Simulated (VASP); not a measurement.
# CBr₂F₂: convergence, excited state by fixed occupations

CBr₂F₂, molecule in box, 5 atoms in the cell. BLYP, excited states by fixed occupations; PAW potentials F, C, Br (PBE set). VASP 6.6.1.

Wanted: vertical excitation within 0.03 eV; triplet within 0.03 eV.

Electron moved: highest filled to lowest empty level.

POSCAR of the starting run:
```
CBr2F2
1.0
    9.8850000000      0.0000000000      0.0000000000
    0.0000000000     10.9510000000      0.0000000000
    0.0000000000      0.0000000000     11.2280000000
F C Br
2 1 2
Direct
    0.4046453300      0.4582104400      0.6170425000
    0.5953546700      0.3789504500      0.5689768800
    0.5032978500      0.4605663300      0.5372982700
    0.4310585500      0.4173203100      0.3829575000
    0.5847529600      0.6210495500      0.5360603500
```

The series start from Algorithm at fixed occupations: Damped, LDIAG false; Cutoff (eV): 430; SCF threshold (eV): 1e-5; Vacuum (Å): 8. Each series keeps the choices made before it, and each single choice may use up half of a tolerance. Times cover all steps of a run.

## Algorithm at fixed occupations

| Algorithm at fixed occupations | Vertical excitation (eV) | Triplet (eV) | Time (s) |
|---|---|---|---|
| Damped, LDIAG false | 4.527 | 4.390 | 483 |
| All, LDIAG false | 4.527 | 4.390 | 548 |
| VeryFast, LDIAG false | 4.527 | 4.390 | 551 |
| Normal | 4.527 | 4.390 | 526 |

Chosen: Damped, LDIAG false; no other choice that stays within half of the tolerance saves 30 % of the time.

## Cutoff (eV)

| Cutoff (eV) | Vertical excitation (eV) | Triplet (eV) | Time (s) |
|---|---|---|---|
| 300 | 4.518 | 4.380 | 238 |
| 360 | 4.523 | 4.386 | 298 |
| 430 | 4.527 | 4.390 | 483 |
| 520 | 4.527 | 4.391 | 496 |
| 650 (reference) | 4.527 | 4.390 | 568 |

Chosen: 300, the loosest value from which every tighter one stays within half of the tolerance.

## SCF threshold (eV)

| SCF threshold (eV) | Vertical excitation (eV) | Triplet (eV) |
|---|---|---|
| 0.0001 | 4.518 | 4.380 |
| 1e-5 (reference) | 4.518 | 4.380 |
| 1e-6 | no result | no result |

Chosen: 0.0001, the loosest value from which every tighter one stays within half of the tolerance (runs without a result left aside).

## Vacuum (Å)

| Vacuum (Å) | Vertical excitation (eV) | Triplet (eV) |
|---|---|---|
| 6 | 4.512 | 4.376 |
| 8 | 4.518 | 4.380 |
| 10 | 4.519 | 4.381 |
| 12 (reference) | 4.518 | 4.380 |

Chosen: 6.

## All choices together

| Input | Vertical excitation (eV) | Triplet (eV) |
|---|---|---|
| fixed occupations from random orbitals, ALGO = Normal, at the starting cutoff and vacuum (naive) | 4.527 | 4.390 |
| chosen settings | 4.512 | 4.376 |
| reference settings throughout | 4.527 | 4.390 |

The tolerance is met.

## The input

INCAR.step1:
```
PREC = Accurate
ENCUT = 300
EDIFF = 1E-4
NELM = 200
ALGO = Normal
ISMEAR = 0
SIGMA = 0.01
LREAL = False
LASPH = True
LMAXMIX = 4
LORBIT = 11
LWAVE = True
LCHARG = False
GGA = B5
ALDAX = 1.0
AGGAX = 1.0
AGGAC = 1.0
ALDAC = 0.0
ISYM = 0
ISPIN = 2
MAGMOM = 5*0
NBANDS = 24
NUPDOWN = 0
```

INCAR.step2:
```
PREC = Accurate
ENCUT = 300
EDIFF = 1E-4
NELM = 300
ALGO = Damped
ISMEAR = -2
SIGMA = 0.01
LREAL = False
LASPH = True
LMAXMIX = 4
LORBIT = 11
LWAVE = False
LCHARG = False
GGA = B5
ALDAX = 1.0
AGGAX = 1.0
AGGAC = 1.0
ALDAC = 0.0
ISYM = 0
ISPIN = 2
MAGMOM = 5*0
NBANDS = 24
ISTART = 1
TIME = 0.4
LDIAG = False
FERWE = 16*1 8*0
FERDO = 15*1 1*0 1*1 7*0
```

INCAR.step3, as INCAR.step2 but for:
```
- FERWE = 16*1 8*0
- FERDO = 15*1 1*0 1*1 7*0
+ FERWE = 17*1 7*0
+ FERDO = 15*1 9*0
```

KPOINTS:
```
k-points
0
Gamma
  1 1 1
```

POSCAR:
```
CBr2F2
1.0
    7.8850000000      0.0000000000      0.0000000000
    0.0000000000      8.9510000000      0.0000000000
    0.0000000000      0.0000000000      9.2280000000
F C Br
2 1 2
Direct
    0.3804595900      0.4488733500      0.6424082200
    0.6195404100      0.3519042000      0.5839257100
    0.5041343200      0.4517556100      0.5453816400
    0.4135722600      0.3988470900      0.3575917800
    0.6062496700      0.6480958000      0.5438754300
```

Commands (each step's output is kept before the next begins):
```
cat potpaw_PBE.64/F/POTCAR potpaw_PBE.64/C/POTCAR potpaw_PBE.64/Br/POTCAR > POTCAR
cp INCAR.step1 INCAR
mpirun -np 4 vasp_gam > vasp.out
cp WAVECAR WAVECAR.0
cp INCAR.step2 INCAR
mpirun -np 4 vasp_gam > vasp.out
cp WAVECAR.0 WAVECAR
cp INCAR.step3 INCAR
mpirun -np 4 vasp_gam > vasp.out
```

The naive input happens to agree within the tolerance here, in 653 s.

Limits: The excited determinant mixes singlet and triplet.

The chosen input took VASP 6.6.1 60 s on 4 cores (AMD EPYC 7R43 (Zen 3)), a shared host.
